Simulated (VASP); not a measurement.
Write the native input for VASP 6.6.1 that does the following.

| Property | Result |
| --- | --- |
| Task | single point |
| Functional | PBE |
| Potentials or basis | VASP PAW PBE potentials, release 64 (Be, Pt, C) |
| Cutoff | 520 eV |
| k mesh | 4 × 4 × 4 |
| Occupations | gaussian, width 0.1 eV |
| Spin | no spin polarisation |
| Dipole correction | no |
| Further INCAR settings | ALGO = Normal; EDIFF = 1e-07; NBANDS = 20 |

The structure of BePtC3 lies in POSCAR:

```
BePtC3
1.0
    3.6083015004      0.0000000000      0.0000000000
    0.0000000000      3.6083015004      0.0000000000
    0.0000000000      0.0000000000      3.6083015004
Be Pt C
1 1 3
Direct
    0.5000000000      0.5000000000      0.5000000000
    0.0000000000      0.0000000000      0.0000000000
    0.5000000000      0.5000000000      0.0000000000
    0.0000000000      0.5000000000      0.5000000000
    0.5000000000      0.0000000000      0.5000000000
```

The cell was built by a generator and needn't be a form met in nature.

The cell isn't the ideal one: species swapped into the Rb3AuO type (Pm-3m, No. 221).

One way to write it, as run:

INCAR

```
SYSTEM = BePtC3
  ALGO = Normal
  EDIFF = 1E-7
  ENCUT = 520
  GGA = PE
  ISIF = 2
  ISMEAR = 0
  LASPH = .TRUE.
  LCHARG = .TRUE.
  LELF = .TRUE.
  LREAL = .FALSE.
  LVHAR = .TRUE.
  LWAVE = .FALSE.
  NBANDS = 20
  NELM = 100
  PREC = Accurate
  SIGMA = 0.1
```

KPOINTS

```
k-points
0
G
  4 4 4
  0 0 0
```

Potentials or basis: VASP PAW PBE potentials, release 64 (Be, Pt, C).

Run with:

```sh
$ cat potpaw_PBE.64/Be/POTCAR potpaw_PBE.64/Pt/POTCAR potpaw_PBE.64/C/POTCAR > POTCAR
$ mpirun -np 1 vasp_std > vasp.out
```

Results of the run:

- Pressure: -0.3 GPa
- Band gap on the k mesh: none (metal or under the smearing width)

Caveat: the k mesh is coarse (spacing up to 0.44 Å⁻¹), so the values aren't converged.

Run time: 7.6 s on 1 thread of Intel(R) Xeon(R) 6975P-C (Granite Rapids), on a shared host, peak memory 0.15 GiB.
